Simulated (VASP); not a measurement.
# Si (a cell with a defect) in VASP: relaxation of the atoms with PBE

Aim: the relaxation of the atoms of Si (a cell with a defect) with PBE.

All numbers are computed with VASP 6.6.1; they aren't measurements. Logs are shortened: lines on timing, memory, paths and dates and some standing lists are left out, and cuts for length are marked.

**1. The cell of the first run**

The cell holds a defect, 17 atoms: a = 7.679 Å, b = 7.679 Å, c = 7.679 Å, α = 60.00°, β = 60.00°, γ = 60.00°.

**2. Relaxation of the atoms, PBE**

Contents of INCAR:

```
SYSTEM = Si
PREC     = Accurate       ! precision mode
ENCUT    = 520            ! plane-wave cutoff, eV
EDIFF    = 1E-6           ! SCF threshold, eV
ISMEAR   = 0              ! smearing method
SIGMA    = 0.02           ! smearing width, eV
LREAL    = Auto         
LASPH    = .True.         ! aspherical terms in the spheres
NELM     = 60             ! most SCF steps
ALGO     = Normal         ! electronic algorithm
ISIF     = 2              ! what is computed and relaxed
LWAVE    = .False.        ! write WAVECAR
LCHARG   = .False.        ! write CHGCAR
GGA      = PE             ! functional
IBRION   = 2              ! ionic algorithm
NSW      = 80             ! ionic steps
EDIFFG   = -0.03          ! ionic threshold
```

Contents of KPOINTS:

```
regular mesh
0
Gamma
  2 2 2
  0 0 0
```

Contents of POSCAR:

```
Si
1.0
    0.0000000000      5.4300000000      5.4300000000
    5.4300000000      0.0000000000      5.4300000000
    5.4300000000      5.4300000000      0.0000000000
Si
17
Direct
    0.0000000000      0.0000000000      0.0000000000
    0.1250000000      0.1250000000      0.1250000000
    0.0000000000      0.0000000000      0.5000000000
    0.1250000000      0.1250000000      0.6250000000
    0.0000000000      0.5000000000      0.0000000000
    0.1250000000      0.6250000000      0.1250000000
    0.0000000000      0.5000000000      0.5000000000
    0.1250000000      0.6250000000      0.6250000000
    0.5000000000      0.0000000000      0.0000000000
    0.6250000000      0.1250000000      0.1250000000
    0.5000000000      0.0000000000      0.5000000000
    0.6250000000      0.1250000000      0.6250000000
    0.5000000000      0.5000000000      0.0000000000
    0.6250000000      0.6250000000      0.1250000000
    0.5000000000      0.5000000000      0.5000000000
    0.6250000000      0.6250000000      0.6250000000
    0.8140949000      0.8079845000      0.5570378000
```

Potentials or basis: VASP PAW PBE potentials, release 64 (Si).

Command:

```sh
> cat potpaw_PBE.64/Si/POTCAR > POTCAR
> mpirun -np 1 vasp_std > vasp.out
```

OUTCAR:

```text
SYSTEM = Si
   PREC = Accurate
   ENCUT = 520
   EDIFF = 1E-6
   ISMEAR = 0
   LREAL = Auto
   LASPH = .True.
   NELM = 60
   ISIF = 2
   GGA = PE
   IBRION = 2
   NSW = 80
   EDIFFG = -0.03

 ion  position               nearest neighbor table
   1  0.000  0.000  0.000-   2 2.35   4 2.35   6 2.35  10 2.35
   2  0.125  0.125  0.125-   1 2.35   3 2.35   5 2.35   9 2.35
   3  0.000  0.000  0.500-  17 2.29   4 2.35   8 2.35  12 2.35   2 2.35
   4  0.125  0.125  0.625-   1 2.35   3 2.35   7 2.35  11 2.35
   5  0.000  0.500  0.000-   2 2.35   6 2.35   8 2.35  14 2.35
   6  0.125  0.625  0.125-   1 2.35   5 2.35   7 2.35  13 2.35
   7  0.000  0.500  0.500-  17 2.20   6 2.35   8 2.35  16 2.35   4 2.35
   8  0.125  0.625  0.625-  17 2.26   5 2.35   7 2.35  15 2.35   3 2.35
   9  0.500  0.000  0.000-   2 2.35  10 2.35  12 2.35  14 2.35
  10  0.625  0.125  0.125-   1 2.35   9 2.35  11 2.35  13 2.35
  11  0.500  0.000  0.500-  17 2.24  10 2.35  12 2.35  16 2.35   4 2.35
  12  0.625  0.125  0.625-  17 2.30   9 2.35  11 2.35  15 2.35   3 2.35
  13  0.500  0.500  0.000-   6 2.35  10 2.35  14 2.35  16 2.35
  14  0.625  0.625  0.125-   5 2.35   9 2.35  13 2.35  15 2.35
  15  0.500  0.500  0.500-   8 2.35  12 2.35  14 2.35  16 2.35
  16  0.625  0.625  0.625-  17 2.21  11 2.35  13 2.35  15 2.35   7 2.35
  17  0.814  0.808  0.557-   7 2.20  16 2.21  11 2.24   8 2.26   3 2.29  12 2.30

  LATTYP: Found a face centered cubic cell.
 ALAT       =    10.8600000000

  Lattice vectors:

 A1 = (   0.0000000000,   5.4300000000,   5.4300000000)
 A2 = (   5.4300000000,   0.0000000000,   5.4300000000)
 A3 = (   5.4300000000,   5.4300000000,   0.0000000000)

Analysis of symmetry for initial positions (statically):
=====================================================================
 Subroutine PRICEL returns:
 Original cell was already a primitive cell.

 Routine SETGRP: Setting up the symmetry group for a
 face centered cubic supercell.

 Subroutine GETGRP returns: Found  1 space group operations
 (whereof  1 operations were pure point group operations)
 out of a pool of 48 trial point group operations.

The static configuration has the point symmetry C_1 .

Analysis of symmetry for dynamics (positions and initial velocities):
=====================================================================
 Subroutine PRICEL returns:
 Original cell was already a primitive cell.

 Routine SETGRP: Setting up the symmetry group for a
 face centered cubic supercell.

 Subroutine GETGRP returns: Found  1 space group operations
 (whereof  1 operations were pure point group operations)
 out of a pool of 48 trial point group operations.

The dynamic configuration has the point symmetry C_1 .

 Subroutine INISYM returns: Found  1 space group operations
 (whereof  1 operations are pure point group operations),
 and found     1 'primitive' translations

----------------------------------------------------------------------------------------

                                     Primitive cell

  volume of cell :     320.2060

  direct lattice vectors                    reciprocal lattice vectors
     0.000000000  5.430000000  5.430000000    -0.092081031  0.092081031  0.092081031
     5.430000000  0.000000000  5.430000000     0.092081031 -0.092081031  0.092081031
     5.430000000  5.430000000  0.000000000     0.092081031  0.092081031 -0.092081031

  length of vectors
     7.679179644  7.679179644  7.679179644     0.159489025  0.159489025  0.159489025

  position of ions in fractional coordinates (direct lattice)
     0.000000000  0.000000000  0.000000000
     0.125000000  0.125000000  0.125000000
     0.000000000  0.000000000  0.500000000
     0.125000000  0.125000000  0.625000000
     0.000000000  0.500000000  0.000000000
     0.125000000  0.625000000  0.125000000
[... 9 lines left out ...]
     0.625000000  0.625000000  0.625000000
     0.814094900  0.807984500  0.557037800

  ion indices of the primitive-cell ions
   primitive index   ion index
                 1           1
                 2           2
                 3           3
                 4           4
                 5           5
                 6           6
[... 9 lines left out ...]
                16          16
                17          17

----------------------------------------------------------------------------------------

 KPOINTS: regular mesh

Automatic generation of k-mesh.
 Grid dimensions read from file:
 generate k-points for:    2    2    2

 Generating k-lattice:

  Cartesian coordinates                     Fractional coordinates (reciprocal lattice)
    -0.046040516  0.046040516  0.046040516     0.500000000  0.000000000  0.000000000
     0.046040516 -0.046040516  0.046040516     0.000000000  0.500000000  0.000000000
     0.046040516  0.046040516 -0.046040516     0.000000000  0.000000000  0.500000000

  Length of vectors
     0.079744512  0.079744512  0.079744512

  Shift w.r.t. Gamma in fractional coordinates (k-lattice)
     0.000000000  0.000000000  0.000000000

 Subroutine IBZKPT returns following result:
 ===========================================

 Found      8 irreducible k-points:

 Following reciprocal coordinates:
            Coordinates               Weight
  0.000000  0.000000  0.000000      1.000000
  0.500000  0.000000  0.000000      1.000000
  0.000000  0.500000  0.000000      1.000000
  0.000000  0.000000  0.500000      1.000000
  0.500000  0.500000  0.500000      1.000000
  0.500000  0.500000  0.000000      1.000000
  0.000000  0.500000  0.500000      1.000000
  0.500000  0.000000  0.500000      1.000000
   k-points           NKPTS =      8   k-points in BZ     NKDIM =      8   number of bands    NBANDS=     43
   number of dos      NEDOS =    301   number of ions     NIONS =     17
   total plane-waves  NPLWV = 216000
   dimension x,y,z NGX =    60 NGY =   60 NGZ =   60
   dimension x,y,z NGXF=   120 NGYF=  120 NGZF=  120
   ions per type =              17
   NGX,Y,Z   is equivalent  to a cutoff of  12.99, 12.99, 12.99 a.u.
   NGXF,Y,Z  is equivalent  to a cutoff of  25.98, 25.98, 25.98 a.u.
 SYSTEM =  Si
   PREC   = accura    normal or accurate (medium, high low for compatibility)
   ISTART =      0    job   : 0-new  1-cont  2-samecut
   ICHARG =      2    charge: 1-file 2-atom 10-const
   ISPIN  =      1    spin polarized calculation?
   LNONCOLLINEAR =      F non collinear calculations
   LSORBIT =      F    spin-orbit coupling
   LASPH  =      T    aspherical Exc in radial PAW
   ENCUT  =  520.0 eV  38.22 Ry    6.18 a.u.  14.28 14.28 14.28*2*pi/ulx,y,z
   NELM   =     60;   NELMIN=  2; NELMDL= -5     # of ELM steps
   EDIFF  = 0.1E-05   stopping-criterion for ELM
   LREAL  =      T    real-space projection
   EDIFFG = -.3E-01   stopping-criterion for IOM
   NSW    =     80    number of steps for IOM
   IBRION =      2    ionic relax: 0-MD 1-quasi-New 2-CG
   NFREE  =      1    steps in history (QN), initial steepest desc. (CG)
   ISIF   =      2    stress and relaxation
   ISYM   =      2    0-nonsym 1-usesym 2-fastsym
   POTIM  = 0.5000    time-step for ionic-motion
   TEBEG  =    0.0;   TEEND  =   0.0 temperature during run
   PSTRESS=    0.0 pullay stress
   NELECT =      68.0000    total number of electrons
   NUPDOWN=      -1.0000    fix difference up-down
   EMIN   =  10.00;   EMAX   =-10.00  energy-range for DOS
   EFERMI =   0.00;   METHOD = LEGACY
   ISMEAR =     0;   SIGMA  =   0.02  broadening in eV -4-tet -1-fermi 0-gaus
   EFERMI_NEDOS =   21; number of points for ismear=-14 and -15
   IALGO  =     38    algorithm
   IMIX   =      4    mixing-type and parameters
     AMIX     =   0.40;   BMIX     =  1.00
     AMIX_MAG =   1.60;   BMIX_MAG =  1.00
  volume/ion in A,a.u.               =      18.84       127.11
  Fermi-wavevector in a.u.,A,eV,Ry     =   0.976715  1.845724 12.979587  0.953973
  Thomas-Fermi vector in A             =   2.107356
   LORBIT       =      0    0 simple, 1 ext, 2 COOP (PROOUT), +10 PAW based schemes
   GGA     = PE    functional components
   LHFCALC =     F    Hartree Fock is set to
   AEXX    =    0.0000 exact exchange contribution
   IVDW    =     0    specifies the selected vdW correction
   LEPSILON=     F    determine dielectric tensor
   LRPA    =     F    only Hartree local field effects (RPA)
 conjugate gradient relaxation of ions
 non-spin polarized calculation
 Gauss-broadening in eV      SIGMA  =   0.02
  energy-cutoff  :      520.00
  volume of cell :      320.21
 maximum number of plane-waves:      8646
 NGX is ok and might be reduce to    60
   NGX = 29   NGY = 29   NGZ = 29

--------------------------------------- Ionic step        1  -------------------------------------------

 number of electron      68.0000003 magnetization

 Free energy of the ion-electron system (eV)
  ---------------------------------------------------
  ext. energy  EPLUGINS =         0.00000000
  ---------------------------------------------------
  free energy    TOTEN  =       -86.70181844 eV

  energy without entropy =      -86.69803634  energy(sigma->0) =      -86.69992739

------------------------ aborting loop because EDIFF is reached ----------------------------------------

  FORCE on cell =-STRESS in cart. coord.  units (eV):
  Direction    XX          YY          ZZ          XY          YZ          ZX
  --------------------------------------------------------------------------------------
  -------------------------------------------------------------------------------------
  Total       15.1359236     15.2159195     15.3638840     -4.2423511      4.3005947      4.2420148
  in kB       75.7338482     76.1341142     76.8744668    -21.2269553     21.5183821     21.2252728
  external PRESSURE =      76.2474764 kB  Pullay stress =       0.0000000 kB
[... 134 lines left out ...]
  FREE ENERGIE OF THE ION-ELECTRON SYSTEM (eV)
  ---------------------------------------------------
  free  energy   TOTEN  =       -87.4052895989 eV

  energy  without entropy=      -87.4024769628  energy(sigma->0) =      -87.40388328

[... ionic steps 4 to 19 ...]

--------------------------------------- Ionic step       20  -------------------------------------------

 number of electron      68.0000000 magnetization

------------------------ aborting loop because EDIFF is reached ----------------------------------------

  FORCE on cell =-STRESS in cart. coord.  units (eV):
  Direction    XX          YY          ZZ          XY          YZ          ZX
  --------------------------------------------------------------------------------------
  -------------------------------------------------------------------------------------
  Total        9.7734354      9.6890694      9.6991084     -0.9330030      0.8081822      0.9401012
  in kB       48.9021938     48.4800620     48.5302929     -4.6683576      4.0438067      4.7038745
  external PRESSURE =      48.6375163 kB  Pullay stress =       0.0000000 kB
[... 87 lines left out ...]
  energy  without entropy=      -87.6759192459  energy(sigma->0) =      -87.67729429

--------------------------------------- Ionic step       22  -------------------------------------------

 number of electron      68.0000000 magnetization

 Free energy of the ion-electron system (eV)
  ---------------------------------------------------
  ext. energy  EPLUGINS =         0.00000000
  ---------------------------------------------------
  free energy    TOTEN  =       -87.67897660 eV

  energy without entropy =      -87.67634923  energy(sigma->0) =      -87.67766291

 E-fermi :   6.7279     XC(G=0):  -9.6895

 val. band max:        6.7217957940   @ k =   0.0000   0.0000   0.5000
 cond. band min:       6.7342973205   @ k =   0.0000   0.0000   0.0000
 fundamental gap:      0.0125015265
 Fermi energy:         6.7279094198

 k-point     1 :       0.0000    0.0000    0.0000
  band No.  band energies     occupation
      1      -6.2200      2.00000
      2      -3.8996      2.00000
      3      -3.6424      2.00000
      4      -3.6330      2.00000
      5      -3.3837      2.00000
      6      -2.5304      2.00000
[... 401 lines left out ...]
  FREE ENERGIE OF THE ION-ELECTRON SYSTEM (eV)
  ---------------------------------------------------
  free  energy   TOTEN  =       -87.6789766025 eV

  energy  without entropy=      -87.6763492269  energy(sigma->0) =      -87.67766291

 reached required accuracy - stopping structural energy minimisation
```

Wall time 19 min (1 thread of Intel Xeon 6975P-C (Granite Rapids), shared host); peak memory 0.53 GiB.

Results:

```yaml
Free_energy: -87.6790 eV
Energy_gained_by_relaxing: 57.5 meV/atom
Ionic_steps: 22
Pressure_after_relaxing: 4.9 GPa
Largest_force_after_relaxing: 0.029 eV/Å
Band_gap_on_the_k_mesh: 0.01 eV
```

Forces in eV/Å, atoms in the order of the input:
```
Si   0.008  0.013 -0.015
Si   0.008  0.005  0.001
Si   0.001  0.018  0.001
Si   0.019  0.014 -0.017
Si  -0.005 -0.005  0.006
Si  -0.005  0.004 -0.003
Si   0.008  0.005 -0.006
Si  -0.003 -0.004  0.014
Si  -0.002 -0.004  0.005
Si   0.008 -0.002 -0.002
Si   0.001 -0.003 -0.019
Si  -0.007 -0.006  0.005
Si  -0.005 -0.004  0.006
Si  -0.007 -0.007  0.001
Si  -0.014 -0.007  0.011
Si  -0.002 -0.012  0.008
Si  -0.003 -0.004  0.006
```

Step by step:
```
step  energy change (eV)  largest force (eV/Å)  pressure (GPa)
   1              0.0000                2.6086            7.62
   2             -0.7032                0.7336            6.28
   3             -0.7035                0.7281            6.29
   4             -0.7835                0.4251            6.12
   5             -0.7868                0.4258            6.09
   6             -0.8187                0.2686            6.02
   7             -0.8252                0.2527            5.97
   8             -0.8557                0.2192            5.90
   9             -0.9122                0.3583            5.64
  10             -0.8797                0.7980            5.07
  11             -0.9217                0.5208            5.45
  12             -0.9395                0.4455            5.34
  13             -0.9694                0.2121            5.01
  14             -0.9719                0.1258            4.88
  15             -0.9741                0.0679            4.87
  16             -0.9747                0.0663            4.86
  17             -0.9753                0.0582            4.86
  18             -0.9762                0.0363            4.86
  19             -0.9762                0.0502            4.86
  20             -0.9767                0.0308            4.86
  21             -0.9769                0.0360            4.87
  22             -0.9772                0.0294            4.86
```

Final structure:
```yaml
crystal:
  lattice:
    - [0.00000, 5.43000, 5.43000]
    - [5.43000, 0.00000, 5.43000]
    - [5.43000, 5.43000, 0.00000]
  atoms:
    - { symbol: Si, position: [0.98120, 0.98127, 0.05588] }
    - { symbol: Si, position: [0.12743, 0.12701, 0.13307] }
    - { symbol: Si, position: [0.00913, 0.01069, 0.50476] }
    - { symbol: Si, position: [0.10787, 0.10640, 0.67766] }
    - { symbol: Si, position: [0.01213, 0.49822, 0.99072] }
    - { symbol: Si, position: [0.12735, 0.61210, 0.13280] }
    - { symbol: Si, position: [0.01079, 0.47341, 0.50436] }
    - { symbol: Si, position: [0.14768, 0.61559, 0.61919] }
    - { symbol: Si, position: [0.49860, 0.01131, 0.99108] }
    - { symbol: Si, position: [0.61199, 0.12699, 0.13320] }
    - { symbol: Si, position: [0.47526, 0.01038, 0.50490] }
    - { symbol: Si, position: [0.61583, 0.14861, 0.61965] }
    - { symbol: Si, position: [0.49854, 0.49823, 0.99083] }
    - { symbol: Si, position: [0.64233, 0.64161, 0.07348] }
    - { symbol: Si, position: [0.51606, 0.51672, 0.45052] }
    - { symbol: Si, position: [0.61707, 0.61522, 0.61932] }
    - { symbol: Si, position: [0.81485, 0.81422, 0.55561] }
```

Levels at points of the mesh, in eV from the valence-band top:
| k point | band 31 | band 32 | band 33 | band 34 | band 35 | band 36 | band 37 | band 38 |
| --- | --- | --- | --- | --- | --- | --- | --- | --- |
| (0.00, 0.00, 0.00) | -1.36 | -0.65 | -0.64 | -0.47 | 0.01 | 0.04 | 0.31 | 0.32 |
| (0.50, 0.00, 0.00) | -1.34 | -1.32 | -0.81 | -0.29 | 0.32 | 0.67 | 0.99 | 1.16 |
| (0.00, 0.50, 0.00) | -1.35 | -1.31 | -0.82 | -0.28 | 0.31 | 0.68 | 0.98 | 1.16 |
| (0.00, 0.00, 0.50) | -1.35 | -1.23 | -1.23 | 0.00 | 0.48 | 0.51 | 1.25 | 1.26 |
| (0.50, 0.50, 0.50) | -1.35 | -1.32 | -0.81 | -0.28 | 0.32 | 0.67 | 0.99 | 1.16 |
| (0.50, 0.50, 0.00) | -1.83 | -1.69 | -0.38 | -0.22 | 0.57 | 1.47 | 1.54 | 1.66 |
| (0.00, 0.50, 0.50) | -1.83 | -1.68 | -0.37 | -0.23 | 0.57 | 1.47 | 1.54 | 1.66 |
| (0.50, 0.00, 0.50) | -1.83 | -1.69 | -0.38 | -0.22 | 0.56 | 1.47 | 1.54 | 1.66 |

Caveat: the k points lie up to 0.50 Å⁻¹ apart.
